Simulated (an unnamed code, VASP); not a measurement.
# NiTe2 in two plane-wave programs, part 2 of 2

One calculation is typed for both programs; each brings its own data sets. How far apart do they land? Of the first pair: The structure shown is the start of the unnamed-code relaxation below; VASP solves that cell, so the two are compared at the walk's first step.

VASP 6.6.1 and the unnamed code.

So far: The starting structure; the unnamed code: relaxation, PBE; VASP: single point, PBE, start cell, pair 1.

### 3. VASP: single point, PBE, start cell, pair 1 (continued)

Level of this step: PBE, no spin polarisation; plane waves and PAW (Ni, Te) (VASP).

Numbers of over 12 decimals in the logs are rounded to 6 here.

OUTCAR, selected parts (step 3):

```text
ion  position               nearest neighbor table
   1  0.000  0.000  0.318-   2 2.77   3 2.77   3 2.77   2 2.77   2 2.77   3 2.77
   2  0.333  0.667  0.371-   1 2.77   1 2.77   1 2.77
   3  0.667  0.333  0.264-   1 2.77   1 2.77   1 2.77

  LATTYP: Found a hexagonal cell.
 ALAT       =     3.8780000000
 C/A-ratio  =     7.8194241877

 Subroutine GETGRP returns: Found 12 space group operations
 (whereof  6 operations were pure point group operations)

The static configuration has the point symmetry C_3v.
 The point group associated with its full space group is D_3d.

 Found      7 irreducible k-points:

   k-points           NKPTS =      7   k-points in BZ     NKDIM =      7   number of bands    NBANDS=     17

   dimension x,y,z NGX =    30 NGY =   30 NGZ =  240
   dimension x,y,z NGXF=    60 NGYF=   60 NGZF=  480

   ENCUT  =  520.0 eV  38.22 Ry    6.18 a.u.   7.21  7.21 56.38*2*pi/ulx,y,z

   NELECT =      22.0000    total number of electrons

 k-points in reciprocal lattice and weights: Automatic mesh
   0.00000000  0.00000000  0.00000000       0.028
   0.16666667 -0.00000000  0.00000000       0.167
   0.33333333 -0.00000000  0.00000000       0.167
   0.50000000  0.00000000  0.00000000       0.083
   0.16666667  0.16666667  0.00000000       0.167
   0.33333333  0.16666667  0.00000000       0.333
   0.33333333  0.33333333  0.00000000       0.056

 dipolmoment           0.000000      0.000000      0.000004 electrons x Angstroem

 average (electrostatic) potential at core
       1 -93.9936       2 -97.2173       3 -97.2173

 E-fermi :  -2.5153

 k-point     1 :       0.0000    0.0000    0.0000
  band No.  band energies     occupation
    ...
      5      -5.0145      2.00000
      6      -4.2470      2.00000
      7      -4.2470      2.00000
      8      -4.0534      2.00000
      9      -3.7152      2.00000
     10      -1.9407      0.00000
     11      -1.9407      0.00000
     12      -1.1508      0.00000
     13      -1.1508      0.00000
     14       1.2034      0.00000
    ...

 k-point     2 :       0.1667   -0.0000    0.0000
  band No.  band energies     occupation
    ...
      6      -4.5667      2.00000
      7      -4.2982      2.00000
      8      -4.1601      2.00000
      9      -3.4074      2.00000
     10      -3.1507      2.00000
     11      -2.3862      0.00313
     12      -2.3140      0.00009
     13      -1.3280      0.00000
     14       1.7391      0.00000
     15       2.0854      0.00000
    ...

 k-point     3 :       0.3333   -0.0000    0.0000
  band No.  band energies     occupation
    ...
      7      -4.2617      2.00000
      8      -4.2485      2.00000
      9      -4.1769      2.00000
     10      -3.6754      2.00000
     11      -3.1980      2.00000
     12      -2.3148      0.00009
     13      -1.5712      0.00000
     14       0.9750      0.00000
     15       2.4392      0.00000
     16       2.7836      0.00000
    ...

  Total       -4.9694639     -4.9694653     -4.7474246      0.0000000      0.0000000      0.0000000
  in kB      -20.1600331    -20.1600389    -19.2592682      0.0000000      0.0000000      0.0000000
  external PRESSURE =     -19.8597801 kB  Pullay stress =       0.0000000 kB

  energy-cutoff  :      520.00
  volume of cell :      394.94
      direct lattice vectors                 reciprocal lattice vectors
     3.878000000  0.000000000  0.000000000     0.257864879  0.148878336  0.000000000
    -1.939000000  3.358447000  0.000000000     0.000000000  0.297756671  0.000000000
     0.000000000  0.000000000 30.323727000     0.000000000  0.000000000  0.032977477

 POSITION                                       TOTAL-FORCE (eV/Angst)
 -----------------------------------------------------------------------------------
      0.00000      0.00000      9.63093        -0.000000     -0.000000      0.000000
      0.00000      2.23896     11.26186        -0.000000     -0.000000     -1.452948
      1.93900      1.11948      8.00000         0.000000      0.000000      1.452948
 -----------------------------------------------------------------------------------
    total drift:                                0.000000      0.000280     -0.000009

  FREE ENERGIE OF THE ION-ELECTRON SYSTEM (eV)
  ---------------------------------------------------
  free  energy   TOTEN  =       -11.5289105778 eV

  energy  without entropy=      -11.5194317652  energy(sigma->0) =      -11.52417117

 vacuum level on the upper side and lower side of the slab         2.182         2.182

 total charge
# of ion       s       p       d       tot
------------------------------------------
    1        0.366   0.332   8.289   8.987
    2        1.399   1.823   0.027   3.249
    3        1.399   1.823   0.027   3.249
--------------------------------------------------
tot          3.164   3.979   8.343  15.486

[... 3 further parts left out ...]
```

This run has no spin polarisation, so a moment on Ni, if there is one, isn't seen.

### 4. Comparison

Known differences besides the potentials themselves: the unnamed code cuts the interaction across the vacuum, VASP repeats the sheet with a dipole correction (LDIPOL); the data sets hold 50 valence electrons in the unnamed code (on its default PAW (the set named soft_2) files) and 22 in VASP; the cutoff is 420 eV in the unnamed code and 520 eV in VASP. Total energies have different zeros and are not compared.

Forces (eV/Å; atoms numbered as in POSCAR):

| atom | unnamed code x, y, z | VASP x, y, z |
| --- | --- | --- |
| Ni1 | 0.000, 0.000, 0.000 | 0.000, 0.000, 0.000 |
| Te2 | 0.000, 0.000, -1.464 | 0.000, 0.000, -1.453 |
| Te3 | 0.000, 0.000, 1.464 | 0.000, 0.000, 1.453 |

The forces differ by 5.1 meV/Å r.m.s., which is 0.7 % of the r.m.s. force of 0.685 eV/Å (both taken over all components). Where the cell holds vacuum, a pressure given here is an average over it and none of the material.

### 5. The unnamed code: relaxation, PBE

This run makes the geometry at which the two programs are then compared.

The structure compared here is the end of the unnamed-code relaxation.

This is the run of step 2 again, met here at its other cell.

### 6. VASP: single point, PBE, relaxed cell, pair 2

The same cell, functional, mesh and smearing now go to VASP, with its own data sets.

Contents of INCAR:

```
SYSTEM = NiTe2
PREC = Accurate
ENCUT = 520
EDIFF = 1E-06
NELM = 120
ISMEAR = -1
SIGMA = 0.02
LREAL = .FALSE.
ALGO = Normal
GGA = PE
NBANDS = 17
LASPH = .TRUE.
LORBIT = 11
LWAVE = .FALSE.
LCHARG = .FALSE.
ISIF = 2
LDIPOL = .TRUE.
IDIPOL = 3
DIPOL = 0.5 0.5 0.318
LVHAR = .TRUE.
GGA_COMPAT = .FALSE.
NELMDL = -8
```

Contents of POSCAR:

```
NiTe2
1.0
    3.7963919248      0.0000000000      0.0000000000
   -1.8981959624      3.2877718496      0.0000000000
    0.0000000000      0.0000000000     30.3237273608
Ni Te
1 2
Direct
    0.0000000000      0.0000000000      0.3176038264
    0.3333333333      0.6666666667      0.3623478274
    0.6666666667      0.3333333333      0.2728598253
```

Contents of KPOINTS:

```
Automatic mesh
0
Gamma
6 6 1
0 0 0
```

PAW data sets: Ni and Te (PBE family, release 64).

The run is started by

```sh
> mpirun -np 1 vasp_std
```

What it wrote:

```text
[... set-up lines as in an earlier step ...]
 entering main loop
       N       E                     dE             d eps       ncg     rms          rms(c)
DAV:   1     0.138851910524E+03    0.13885E+03   -0.67694E+03   238   0.900E+02
DAV:   2     0.329563124678E-01   -0.13882E+03   -0.13408E+03   315   0.204E+02
DAV:   3    -0.130524912695E+02   -0.13085E+02   -0.12923E+02   300   0.660E+01
DAV:   4    -0.134637870869E+02   -0.41130E+00   -0.41119E+00   377   0.127E+01
[...]
DAV:  25    -0.121620988308E+02   -0.43494E-05   -0.32104E-07   228   0.814E-03    0.225E-03
DAV:  26    -0.121621011861E+02   -0.23553E-05   -0.10149E-07   228   0.317E-03    0.774E-04
DAV:  27    -0.121621021732E+02   -0.98716E-06   -0.28210E-08   238   0.221E-03
   1 F= -.12162102E+02 E0= -.12158890E+02  d E =-.642454E-02
```

From OUTCAR (step 6):

```text
  Total       -0.0231346     -0.0231346     -0.0393256      0.0000000      0.0000000      0.0000000
  in kB       -0.0979306     -0.0979306     -0.1664678      0.0000000      0.0000000      0.0000000
  external PRESSURE =      -0.1207763 kB  Pullay stress =       0.0000000 kB

 POSITION                                       TOTAL-FORCE (eV/Angst)
 -----------------------------------------------------------------------------------
      0.00000      0.00000      9.63093         0.000000      0.000000      0.000000
     -0.00000      2.19185     10.98774        -0.000000      0.000000     -0.012647
      1.89820      1.09592      8.27413         0.000000     -0.000000      0.012647
 -----------------------------------------------------------------------------------
    total drift:                               -0.000000     -0.000000     -0.000018

  FREE ENERGIE OF THE ION-ELECTRON SYSTEM (eV)
  ---------------------------------------------------
  free  energy   TOTEN  =       -12.1621021732 eV

  energy  without entropy=      -12.1556776290  energy(sigma->0) =      -12.15888990

[... 1 part as in an earlier step ...]

[... 2 further parts left out ...]
[key lines of the parts left out:]
E-fermi :  -2.0211
```

### 7. Differences

What differs besides the data sets and the points named for the pairs above, as far as they apply: the data sets hold 50 valence electrons in the unnamed code (on its default PAW (the set named soft_2) files) and 22 in VASP. Total energies have different zeros and are not compared.

The largest component of a force difference here is 7 meV/Å. Where the cell holds vacuum, a pressure given here is an average over it and none of the material.

### 8. Summary of results

```
r.m.s. force difference (single point, PBE, start cell, pair 1)   : 0.75 % of the r.m.s. force
r.m.s. force difference (single point, PBE, relaxed cell, pair 2) : 3.3 meV/Å
```

**Reading.** The r.m.s. force difference is 3.3 meV/Å (single point, PBE, relaxed cell, pair 2), within the 12 meV/Å picked in this series as the mark of a large difference. The data sets hold unlike numbers of valence electrons (50 in the unnamed code and 22 in VASP), so part of the differences may come from the potentials. How closely two codes agree says nothing of how well the functional describes the real material.

[Lines on the potential files, build, host, timing and source positions are cut from VASP's logs without a mark.]

[Logs are printed without paths, hosts, clocks, repeated set-up lines and the standing remarks that a program may print on its own settings, such as how far it seeks lower states.]

[Hosts, paths, dates, database ids (printed as entryN), source tags and the programs' standing remarks are cut or masked in the printed files.]

[VASP runs that did not converge can be left out without a line of their own.]
